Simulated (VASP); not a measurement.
# NaZrSb (P6_3mc) in VASP: relaxation of the atoms with RPBE

Aim: the relaxation of the atoms of NaZrSb with RPBE.

Everything below comes from runs of VASP 6.6.1. Logs are shortened: lines on timing, memory, paths and dates and some standing lists are left out, and cuts for length are marked.

**1. The crystal as given**

Symmetry: P6_3mc, No. 186, hexagonal system. Conventional cell: a = 3.525 Å, b = 3.525 Å, c = 11.540 Å, α = 90.00°, β = 90.00°, γ = 120.00°. Around Na (site symmetry 3m) lie 3 Zr at 2.33 Å. Zr (site symmetry 3m) is surrounded by 3 Na at 2.33 Å and 3 Sb at 2.64 Å. Around Sb (site symmetry 3m) lie 3 Zr at 2.64 Å.

The cell was built by a generator and needn't be a form met in nature.

**2. Relaxation of the atoms, RPBE**

File INCAR:

```
SYSTEM = NaZrSb
ALGO = Normal ; EDIFF = 1E-6
EDIFFG = -0.005 ; ENCUT = 520
GGA = RP ; IBRION = 2
ISIF = 2 ; ISMEAR = 1
LASPH = .True. ; LCHARG = .False.
LREAL = .False. ; LWAVE = .False.
NELM = 60 ; NSW = 60
PREC = Accurate ; SIGMA = 0.1
```

File KPOINTS:

```
k-points
0
Gamma
  9 9 3
  0 0 0
```

File POSCAR:

```
NaZrSb
1.0
    3.5245300300      0.0000000000      0.0000000000
   -1.7622650200      3.0523325500      0.0000000000
    0.0000000000      0.0000000000     11.5396973400
Na Zr Sb
2 2 2
Direct
    0.0000000000      0.0000000000      0.0008180000
    0.0000000000      0.0000000000      0.5008180000
    0.6666666700      0.3333333300      0.0993530000
    0.3333333300      0.6666666700      0.5993530000
    0.6666666700      0.3333333300      0.7444689900
    0.3333333300      0.6666666700      0.2444689900
```

Potentials or basis: VASP PAW PBE potentials, release 64 (Na_pv, Zr_sv, Sb).

Started as:

```console
$ cat potpaw_PBE.64/Na_pv/POTCAR potpaw_PBE.64/Zr_sv/POTCAR potpaw_PBE.64/Sb/POTCAR > POTCAR
$ mpirun -np 1 vasp_std > vasp.out
```

OUTCAR:

```text
SYSTEM = NaZrSb
   EDIFF = 1E-6
   EDIFFG = -0.005
   ENCUT = 520
   GGA = RP
   IBRION = 2
   ISIF = 2
   ISMEAR = 1
   LASPH = .True.
   LREAL = .False.
   NELM = 60
   NSW = 60
   PREC = Accurate

 ion  position               nearest neighbor table
   1  0.000  0.000  0.001-   3 2.33   3 2.33   3 2.33
   2  0.000  0.000  0.501-   4 2.33   4 2.33   4 2.33
   3  0.667  0.333  0.099-   1 2.33   1 2.33   1 2.33   6 2.64   6 2.64   6 2.64
   4  0.333  0.667  0.599-   2 2.33   2 2.33   2 2.33   5 2.64   5 2.64   5 2.64
   5  0.667  0.333  0.744-   4 2.64   4 2.64   4 2.64
   6  0.333  0.667  0.244-   3 2.64   3 2.64   3 2.64

  LATTYP: Found a hexagonal cell.
 ALAT       =     3.5245300300
 C/A-ratio  =     3.2741095243

  Lattice vectors:

 A1 = (   3.5245300300,   0.0000000000,   0.0000000000)
 A2 = (  -1.7622650200,   3.0523325500,   0.0000000000)
 A3 = (   0.0000000000,   0.0000000000,  11.5396973400)

Analysis of symmetry for initial positions (statically):
=====================================================================
 Subroutine PRICEL returns:
 Original cell was already a primitive cell.

 Routine SETGRP: Setting up the symmetry group for a
 hexagonal supercell.

 Subroutine GETGRP returns: Found 12 space group operations
 (whereof  6 operations were pure point group operations)
 out of a pool of 24 trial point group operations.

The static configuration has the point symmetry C_3v.
 The point group associated with its full space group is C_6v.

Analysis of symmetry for dynamics (positions and initial velocities):
=====================================================================
 Subroutine PRICEL returns:
 Original cell was already a primitive cell.

 Routine SETGRP: Setting up the symmetry group for a
 hexagonal supercell.

 Subroutine GETGRP returns: Found 12 space group operations
 (whereof  6 operations were pure point group operations)
 out of a pool of 24 trial point group operations.

The dynamic configuration has the point symmetry C_3v.
 The point group associated with its full space group is C_6v.

 Subroutine INISYM returns: Found 12 space group operations
 (whereof  6 operations are pure point group operations),
 and found     1 'primitive' translations

----------------------------------------------------------------------------------------

                                     Primitive cell

  volume of cell :     124.1445

  direct lattice vectors                    reciprocal lattice vectors
     3.524530030  0.000000000  0.000000000     0.283725771  0.163809150  0.000000000
    -1.762265020  3.052332550  0.000000000     0.000000000  0.327618300  0.000000000
     0.000000000  0.000000000 11.539697340     0.000000000  0.000000000  0.086657385

  length of vectors
     3.524530030  3.524530039 11.539697340     0.327618300  0.327618300  0.086657385

  position of ions in fractional coordinates (direct lattice)
     0.000000000  0.000000000  0.000818000
     0.000000000  0.000000000  0.500818000
     0.666666670  0.333333330  0.099353000
     0.333333330  0.666666670  0.599353000
     0.666666670  0.333333330  0.744468990
     0.333333330  0.666666670  0.244468990

  ion indices of the primitive-cell ions
   primitive index   ion index
                 1           1
                 2           2
                 3           3
                 4           4
                 5           5
                 6           6

----------------------------------------------------------------------------------------

 KPOINTS: k-points

Automatic generation of k-mesh.
 Grid dimensions read from file:
 generate k-points for:    9    9    3

 Generating k-lattice:

  Cartesian coordinates                     Fractional coordinates (reciprocal lattice)
     0.031525086  0.018201017  0.000000000     0.111111111  0.000000000  0.000000000
     0.000000000  0.036402033  0.000000000     0.000000000  0.111111111  0.000000000
     0.000000000  0.000000000  0.028885795     0.000000000  0.000000000  0.333333333

  Length of vectors
     0.036402033  0.036402033  0.028885795

  Shift w.r.t. Gamma in fractional coordinates (k-lattice)
     0.000000000  0.000000000  0.000000000

 Subroutine IBZKPT returns following result:
 ===========================================

 Found     24 irreducible k-points:

 Following reciprocal coordinates:
            Coordinates               Weight
  0.000000  0.000000  0.000000      1.000000
  0.111111  0.000000  0.000000      6.000000
  0.222222  0.000000  0.000000      6.000000
  0.333333  0.000000  0.000000      6.000000
  0.444444  0.000000  0.000000      6.000000
  0.111111  0.111111  0.000000      6.000000
[... 16 lines left out ...]
  0.333333  0.222222  0.333333     24.000000
  0.333333  0.333333  0.333333      4.000000
   k-points           NKPTS =     24   k-points in BZ     NKDIM =     24   number of bands    NBANDS=     28
   number of dos      NEDOS =    301   number of ions     NIONS =      6
   total plane-waves  NPLWV =  70560
   dimension x,y,z NGX =    28 NGY =   28 NGZ =   90
   dimension x,y,z NGXF=    56 NGYF=   56 NGZF=  180
   ions per type =               2   2   2
   NGX,Y,Z   is equivalent  to a cutoff of  13.21, 13.21, 12.97 a.u.
   NGXF,Y,Z  is equivalent  to a cutoff of  26.41, 26.41, 25.93 a.u.
 SYSTEM =  NaZrSb
   PREC   = accura    normal or accurate (medium, high low for compatibility)
   ISTART =      0    job   : 0-new  1-cont  2-samecut
   ICHARG =      2    charge: 1-file 2-atom 10-const
   ISPIN  =      1    spin polarized calculation?
   LNONCOLLINEAR =      F non collinear calculations
   LSORBIT =      F    spin-orbit coupling
   LASPH  =      T    aspherical Exc in radial PAW
   ENCUT  =  520.0 eV  38.22 Ry    6.18 a.u.   6.55  6.55 21.46*2*pi/ulx,y,z
   NELM   =     60;   NELMIN=  2; NELMDL= -5     # of ELM steps
   EDIFF  = 0.1E-05   stopping-criterion for ELM
   LREAL  =      F    real-space projection
   EDIFFG = -.5E-02   stopping-criterion for IOM
   NSW    =     60    number of steps for IOM
   IBRION =      2    ionic relax: 0-MD 1-quasi-New 2-CG
   NFREE  =      1    steps in history (QN), initial steepest desc. (CG)
   ISIF   =      2    stress and relaxation
   ISYM   =      2    0-nonsym 1-usesym 2-fastsym
   POTIM  = 0.5000    time-step for ionic-motion
   TEBEG  =    0.0;   TEEND  =   0.0 temperature during run
   PSTRESS=    0.0 pullay stress
   NELECT =      48.0000    total number of electrons
   NUPDOWN=      -1.0000    fix difference up-down
   EMIN   =  10.00;   EMAX   =-10.00  energy-range for DOS
   EFERMI =   0.00;   METHOD = LEGACY
   ISMEAR =     1;   SIGMA  =   0.10  broadening in eV -4-tet -1-fermi 0-gaus
   EFERMI_NEDOS =   21; number of points for ismear=-14 and -15
   IALGO  =     38    algorithm
   IMIX   =      4    mixing-type and parameters
     AMIX     =   0.40;   BMIX     =  1.00
     AMIX_MAG =   1.60;   BMIX_MAG =  1.00
  volume/ion in A,a.u.               =      20.69       139.63
  Fermi-wavevector in a.u.,A,eV,Ry     =   1.192649  2.253780 19.353094  1.422412
  Thomas-Fermi vector in A             =   2.328682
   LORBIT       =      0    0 simple, 1 ext, 2 COOP (PROOUT), +10 PAW based schemes
   GGA     = RP    functional components
   LHFCALC =     F    Hartree Fock is set to
   AEXX    =    0.0000 exact exchange contribution
   IVDW    =     0    specifies the selected vdW correction
   LEPSILON=     F    determine dielectric tensor
   LRPA    =     F    only Hartree local field effects (RPA)
 conjugate gradient relaxation of ions
 non-spin polarized calculation
 Methfessel and Paxton  Order N= 1 SIGMA  =   0.10
  energy-cutoff  :      520.00
  volume of cell :      124.14
 maximum number of plane-waves:      3379
 NGX is ok and might be reduce to    28
   NGX = 13   NGY = 13   NGZ = 43

--------------------------------------- Ionic step        1  -------------------------------------------

 number of electron      48.0000005 magnetization

 Free energy of the ion-electron system (eV)
  ---------------------------------------------------
  ext. energy  EPLUGINS =         0.00000000
  ---------------------------------------------------
  free energy    TOTEN  =       -15.56919417 eV

  energy without entropy =      -15.57318234  energy(sigma->0) =      -15.57052356

------------------------ aborting loop because EDIFF is reached ----------------------------------------

  FORCE on cell =-STRESS in cart. coord.  units (eV):
  Direction    XX          YY          ZZ          XY          YZ          ZX
  --------------------------------------------------------------------------------------
  -------------------------------------------------------------------------------------
  Total       28.2757972     28.2757973     19.4506189     -0.0000000      0.0000000      0.0000000
  in kB      364.9202458    364.9202476    251.0247394     -0.0000006      0.0000000      0.0000000
  external PRESSURE =     326.9550776 kB  Pullay stress =       0.0000000 kB
[... 101 lines left out ...]
  FREE ENERGIE OF THE ION-ELECTRON SYSTEM (eV)
  ---------------------------------------------------
  free  energy   TOTEN  =       -19.4108559035 eV

  energy  without entropy=      -19.4065903995  energy(sigma->0) =      -19.40943407

[... ionic steps 4 to 7 ...]

--------------------------------------- Ionic step        8  -------------------------------------------

 number of electron      47.9999990 magnetization

------------------------ aborting loop because EDIFF is reached ----------------------------------------

  FORCE on cell =-STRESS in cart. coord.  units (eV):
  Direction    XX          YY          ZZ          XY          YZ          ZX
  --------------------------------------------------------------------------------------
  -------------------------------------------------------------------------------------
  Total       13.3170887     13.3170888     20.2294744     -0.0000000      0.0000000      0.0000000
  in kB      171.8669592    171.8669600    261.0764503     -0.0000003      0.0000000      0.0000000
  external PRESSURE =     201.6034565 kB  Pullay stress =       0.0000000 kB
[... 65 lines left out ...]
  energy  without entropy=      -22.4396288182  energy(sigma->0) =      -22.44368911

--------------------------------------- Ionic step       10  -------------------------------------------

 number of electron      47.9999988 magnetization

 Free energy of the ion-electron system (eV)
  ---------------------------------------------------
  ext. energy  EPLUGINS =         0.00000000
  ---------------------------------------------------
  free energy    TOTEN  =       -22.44573228 eV

  energy without entropy =      -22.43965123  energy(sigma->0) =      -22.44370527

 E-fermi :   7.9064     XC(G=0): -10.3802

 val. band max:        7.8986481011   @ k =   0.3333   0.1111   0.0000
 cond. band min:       7.9147266539   @ k =   0.4444   0.0000   0.3333
 fundamental gap:      0.0160785528
 Fermi energy:         7.9063808125

 k-point     1 :       0.0000    0.0000    0.0000
  band No.  band energies     occupation
      1     -40.8193      2.00000
      2     -40.8193      2.00000
      3     -19.0338      2.00000
      4     -19.0327      2.00000
      5     -18.7193      2.00000
      6     -18.7193      2.00000
[... 766 lines left out ...]
  FREE ENERGIE OF THE ION-ELECTRON SYSTEM (eV)
  ---------------------------------------------------
  free  energy   TOTEN  =       -22.4457322846 eV

  energy  without entropy=      -22.4396512292  energy(sigma->0) =      -22.44370527

 reached required accuracy - stopping structural energy minimisation
```

Run time: 5.9 min. Hardware: 1 thread of Intel Xeon 6975P-C (Granite Rapids), shared host; peak memory 0.3 GiB.

What came out:

```
Free energy               : -22.4457 eV
Energy gained by relaxing : 1146.1 meV/atom
Ionic steps               : 10
Pressure after relaxing   : 20.2 GPa
Band gap on the k mesh    : none (metal or under the smearing width)
```

The path:
```tsv
step	energy change (eV)	largest force (eV/Å)	pressure (GPa)
1	0.0000	5.2718	32.70
2	-3.7972	4.0737	23.83
3	-3.8417	5.3163	25.14
4	-6.7139	1.1088	18.87
5	-6.8270	0.7097	18.88
6	-6.8318	0.7181	18.83
7	-6.8742	0.1765	20.44
8	-6.8760	0.0638	20.16
9	-6.8765	0.0104	20.16
10	-6.8765	0.0015	20.16
```

Final structure:
```xyz
6
Lattice="3.5245 0.0000 0.0000 -1.7623 3.0523 0.0000 0.0000 0.0000 11.5397" Properties=species:S:1:pos:R:3 pbc="T T T"
Na    0.0000    0.0000   10.8682
Na    0.0000    0.0000    5.0983
Zr    1.7623    1.0174    1.3629
Zr    0.0000    2.0349    7.1328
Sb    1.7623    1.0174    9.0555
Sb    0.0000    2.0349    3.2856
```

Levels at points of the mesh, in eV from the Fermi level:
```
           k point  band 22  band 23  band 24  band 25  band 26  band 27
(0.00, 0.00, 0.00)     0.24     0.25     0.25     1.55     1.77     1.77
```

Caveat: the PAW data sets were made with another functional, which shifts forces and pressure a little. Spin-orbit coupling is left out, which matters for the levels of Sb.

**3. The reference run**

An earlier run on the cell as given: functional PBE; potentials or basis VASP PAW PBE potentials, release 64 (Na_pv, Zr_sv, Sb); cutoff 520 eV; k mesh 9 × 9 × 3; occupations fermi-dirac, width 0.05 eV; no spin polarisation.

* Pressure: 30.7 GPa
* Largest force: 5.173 eV/Å
* Band gap on the k mesh: 0.01 eV, indirect (least direct gap 0.10 eV)
